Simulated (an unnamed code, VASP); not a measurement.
# Cross-check of SnF2 (1T-SnF2, 1 layer) between VASP and the unnamed code, part 2 of 2

Aim: how closely do two programs agree when they are given the same cell, functional and k mesh? Of the first pair: The structure shown is the start of the unnamed-code relaxation below; VASP solves that cell, so the two are compared at the walk's first step.

VASP 6.6.1 and the unnamed code.

So far: Set-up; the unnamed code: relaxation, PBE; VASP: single point, PBE, start cell, pair 1.

### 3. VASP: single point, PBE, start cell, pair 1 (continued)

Level of this step: PBE; plane waves and PAW (F, Sn_d) (VASP).

Numbers of over 12 decimals in the logs are rounded to 6 here.

Parts of OUTCAR (step 3):

```text
ion  position               nearest neighbor table
   1  0.667  0.333  0.438-   3 1.91   3 1.91   3 1.91
   2  0.333  0.667  0.562-   3 1.91   3 1.91   3 1.91
   3  0.000  0.000  0.500-   1 1.91   2 1.91   2 1.91   1 1.91   2 1.91   1 1.91

  LATTYP: Found a hexagonal cell.
 ALAT       =     2.6586530000
 C/A-ratio  =     6.8737680322

 Subroutine GETGRP returns: Found 12 space group operations
 (whereof 12 operations were pure point group operations)

The static configuration has the point symmetry D_3d.

 Found     19 irreducible k-points:

   k-points           NKPTS =     19   k-points in BZ     NKDIM =     19   number of bands    NBANDS=     20

   dimension x,y,z NGX =    20 NGY =   20 NGZ =  140
   dimension x,y,z NGXF=    40 NGYF=   40 NGZF=  280

   ENCUT  =  520.0 eV  38.22 Ry    6.18 a.u.   4.94  4.94 33.98*2*pi/ulx,y,z

   NELECT =      28.0000    total number of electrons

 k-points in reciprocal lattice and weights: Automatic mesh
   0.00000000  0.00000000  0.00000000       0.007
   0.08333333  0.00000000  0.00000000       0.042
   0.16666667  0.00000000  0.00000000       0.042
   0.25000000 -0.00000000  0.00000000       0.042
   0.33333333  0.00000000  0.00000000       0.042
   0.41666667 -0.00000000  0.00000000       0.042
   0.50000000 -0.00000000  0.00000000       0.021
   0.08333333  0.08333333  0.00000000       0.042
   0.16666667  0.08333333  0.00000000       0.083
[...]
0.33333333  0.25000000  0.00000000       0.083
   0.33333333  0.33333333  0.00000000       0.014

 dipolmoment           0.000000      0.000000      0.000000 electrons x Angstroem

 average (electrostatic) potential at core
       1 -83.2698       2 -83.2698       3-108.1504

 E-fermi :   2.8185

 k-point     1 :       0.0000    0.0000    0.0000
  band No.  band energies     occupation
    ...
     11      -8.3419      2.00000
     12      -7.2733      2.00000
     13      -7.2733      2.00000
     14      -2.2740      2.00000
     15       1.9062      2.00000
     16       3.4115      0.00001
     17       3.6127      0.00000
     18       4.4646      0.00000
     19       5.3894      0.00000
     20       6.6117      0.00000

 k-point     2 :       0.0833    0.0000    0.0000
  band No.  band energies     occupation
    ...
     11      -8.3846      2.00000
     12      -7.6066      2.00000
     13      -7.3222      2.00000
     14      -1.9252      2.00000
     15       2.3150      1.99992
     16       3.5919      0.00000
     17       3.8372      0.00000
     18       4.6465      0.00000
     19       5.5813      0.00000
     20       6.7772      0.00000

 k-point     3 :       0.1667    0.0000    0.0000
  band No.  band energies     occupation
    ...
     10      -8.7219      2.00000
     11      -8.5348      2.00000
     12      -8.3273      2.00000
     13      -7.4240      2.00000
     14      -1.1019      2.00000
     15       3.3038      0.00012
     16       4.1283      0.00000
     17       4.5349      0.00000
     18       5.1927      0.00000
     19       6.1469      0.00000
    ...

  Total       37.2801881     37.2801868     36.5535772      0.0000081     -0.0000000      0.0000000
  in kB      533.9224793    533.9224618    523.5160435      0.0001159     -0.0000000      0.0000000
  external PRESSURE =     530.4536615 kB  Pullay stress =       0.0000000 kB

  energy-cutoff  :      520.00
  volume of cell :      111.87
      direct lattice vectors                 reciprocal lattice vectors
     2.658653000  0.000000000  0.000000000     0.376130319  0.217158863  0.000000000
    -1.329326000  2.302461000  0.000000000     0.000000000  0.434317889  0.000000000
     0.000000000  0.000000000 18.274964000     0.000000000  0.000000000  0.054719670

 POSITION                                       TOTAL-FORCE (eV/Angst)
 -----------------------------------------------------------------------------------
      1.32933      0.76749      8.00000        -0.000000      0.000000    -16.123542
      0.00000      1.53497     10.27496         0.000000     -0.000000     16.123542
      0.00000      0.00000      9.13748        -0.000000      0.000000      0.000000
 -----------------------------------------------------------------------------------
    total drift:                                0.001763     -0.000000     -0.000000

  FREE ENERGIE OF THE ION-ELECTRON SYSTEM (eV)
  ---------------------------------------------------
  free  energy   TOTEN  =        -1.7073618929 eV

  energy  without entropy=       -1.6997998909  energy(sigma->0) =       -1.70358089

 vacuum level on the upper side and lower side of the slab         4.222         4.222

 total charge
# of ion       s       p       d       tot
------------------------------------------
    1        1.810   4.490   0.000   6.300
    2        1.810   4.490   0.000   6.300
    3        1.213   1.543  10.612  13.368
--------------------------------------------------
tot          4.832  10.524  10.612  25.968

[... 3 further parts left out ...]
```

### 4. Side by side

Known differences besides the potentials themselves: the cutoff is 420 eV in the unnamed code and 520 eV in VASP. Total energies have different zeros and are not compared.

Forces (eV/Å; atoms numbered as in POSCAR):

```csv
atom,"unnamed code x, y, z","VASP x, y, z"
F1,"0.000, 0.000, -15.798","0.000, 0.000, -16.124"
F2,"0.000, 0.000, 15.798","0.000, 0.000, 16.124"
Sn3,"0.000, 0.000, 0.000","0.000, 0.000, 0.000"
```

The forces differ by 153 meV/Å r.m.s., which is 2.0 % of the r.m.s. force of 7.601 eV/Å (both taken over all components). Where the cell holds vacuum, a pressure given here is an average over it and none of the material.

### 5. The unnamed code: relaxation, PBE

This run makes the geometry at which the two programs are then compared.

The structure compared here is the end of the unnamed-code relaxation.

This is the run of step 2 again, met here at its other cell.

### 6. VASP: single point, PBE, cell relaxed in part, pair 2

The same cell, functional, mesh and smearing now go to VASP, with its own data sets.

INCAR reads:

```
SYSTEM = SnF2
PREC = Accurate
ENCUT = 600
EDIFF = 1E-06
NELM = 120
ISMEAR = -1
SIGMA = 0.05
LREAL = .FALSE.
ALGO = Normal
GGA = PE
NBANDS = 20
LORBIT = 11
LWAVE = .FALSE.
LCHARG = .FALSE.
ISIF = 2
LDIPOL = .TRUE.
IDIPOL = 3
DIPOL = 0.5 0.5 0.5
LVHAR = .TRUE.
LASPH = .TRUE.
GGA_COMPAT = .FALSE.
EFERMI = MIDGAP
NELMDL = -8
```

POSCAR reads:

```
SnF2
1.0
    3.9070113336      0.0000000000      0.0000000000
   -1.9535056668      3.3835710678      0.0000000000
    0.0000000000      0.0000000000     18.2749637288
F Sn
2 1
Direct
    0.6666666667      0.3333333333      0.4475072224
    0.3333333333      0.6666666667      0.5524925762
    0.0000000000      0.0000000000      0.5000002014
```

KPOINTS reads:

```
Automatic mesh
0
Gamma
12 12 1
0 0 0
```

The projector-augmented-wave data sets are F and Sn_d (PBE family, release 64).

Run with:

```
$ mpirun -np 1 vasp_std
```

The program printed:

```text
[... set-up lines as in an earlier step ...]
 entering main loop
       N       E                     dE             d eps       ncg     rms          rms(c)
DAV:   1     0.279344939100E+03    0.27934E+03   -0.13165E+04   816   0.129E+03
DAV:   2     0.271537767657E+02   -0.25219E+03   -0.24146E+03  1000   0.305E+02
DAV:   3    -0.145778203202E+02   -0.41732E+02   -0.41497E+02   900   0.144E+02
DAV:   4    -0.158158423639E+02   -0.12380E+01   -0.12355E+01   848   0.311E+01
[...]
DAV:  22    -0.137753169616E+02   -0.31655E-05   -0.56289E-08   780   0.119E-03    0.198E-04
DAV:  23    -0.137753198046E+02   -0.28430E-05   -0.69129E-08   740   0.103E-03    0.935E-05
DAV:  24    -0.137753201082E+02   -0.30360E-06   -0.41258E-09   656   0.516E-04
   1 F= -.13775320E+02 E0= -.13775320E+02  d E =-.402970E-11
```

OUTCAR, selected parts (step 6):

```text
  Total       -0.0632648     -0.0632648     -0.1064406      0.0000000      0.0000000      0.0000000
  in kB       -0.4195618     -0.4195618     -0.7058970      0.0000000      0.0000000      0.0000000
  external PRESSURE =      -0.5150068 kB  Pullay stress =       0.0000000 kB

 POSITION                                       TOTAL-FORCE (eV/Angst)
 -----------------------------------------------------------------------------------
      1.95351      1.12786      8.17818        -0.000000      0.000000      0.001088
     -0.00000      2.25571     10.09678         0.000000     -0.000000     -0.001088
      0.00000      0.00000      9.13749         0.000000      0.000000      0.000000
 -----------------------------------------------------------------------------------
    total drift:                               -0.000000     -0.000000      0.004001

  FREE ENERGIE OF THE ION-ELECTRON SYSTEM (eV)
  ---------------------------------------------------
  free  energy   TOTEN  =       -13.7753201082 eV

  energy  without entropy=      -13.7753201082  energy(sigma->0) =      -13.77532011

[... 1 part as in an earlier step ...]

[... 2 further parts left out ...]
[key lines of the parts left out:]
E-fermi :  -2.9956
```

### 7. Differences

What differs besides the data sets and the points named for the pairs above, as far as they apply: the cutoff is 420 eV in the unnamed code and 600 eV in VASP; the unnamed code's pressure holds a Pulay correction, VASP's none. Total energies have different zeros and are not compared.

Compared:

```csv
quantity,unnamed code,VASP,difference
pressure (GPa),-0.01,-0.05,+0.04
gap on the k mesh (eV),2.441,2.439,+0.002
```

The largest component of a force difference here is 6 meV/Å. A gap on the mesh is an upper bound, since the band edges may lie between its points. Where the cell holds vacuum, a pressure given here is an average over it and none of the material.

### 8. Outcome

```yaml
r_m_s_force_difference_single_point_pbe_start_cell_pair_1: 2.0 % of the r.m.s. force
difference_in_gap_on_the_k_mesh_single_point_pbe_cell_relaxed_in_part_pair_2: 0.0019 eV
```

In words: The r.m.s. force difference is 2.0 % of the r.m.s. force (single point, PBE, start cell, pair 1), within the 3 % picked in this series as the mark of a large difference. Such differences can come from data sets, numerical settings and the points named under the comparisons, not from the functional's error against experiment.

[Lines on the potential files, build, host, timing and source positions are cut from VASP's logs without a mark.]

[Logs are printed without paths, hosts, clocks, repeated set-up lines and the standing remarks that a program may print on its own settings, such as how far it seeks lower states.]

[Hosts, paths, dates, database ids (printed as entryN), source tags and the programs' standing remarks are cut or masked in the printed files.]

[VASP runs that did not converge can be left out without a line of their own.]
